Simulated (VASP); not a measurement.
A cell of HgS (zinc blende) near equilibrium:

```yaml
crystal:
  lattice:
    - [0.00000, 2.94398, 2.94398]
    - [2.94398, 0.00000, 2.94398]
    - [2.94398, 2.94398, 0.00000]
  atoms:
    - { symbol: Hg, position: [0.00000, 0.00000, 0.00000] }
    - { symbol: S, position: [0.25000, 0.25000, 0.25000] }
```

Computed with PBEsol GGA, VASP's PBE PAW potentials (set 64) (plane waves; VASP 6.6.1).

```tsv
run	ΔE (meV/atom)	σxx	σyy	σzz	largest shear component, with its sign (GPa)
as it is	0.0	-0.01	-0.01	-0.01	0.00
after one change	20.0	4.35	3.98	4.35	0.00
```
Stress is in GPa, positive when the cell is compressed.

Problem. Which change was made?
(A) uniaxial strain of +2.0 % along x
(B) biaxial strain of -3.0 % in the xz plane
(C) uniaxial strain of +1.0 % along y
(D) biaxial strain of -0.5 % in the xz plane

Solution. B, biaxial strain of -3.0 % in the xz plane

The compound is HgS in the zinc blende structure, metacinnabar; cinnabar is the stable form.
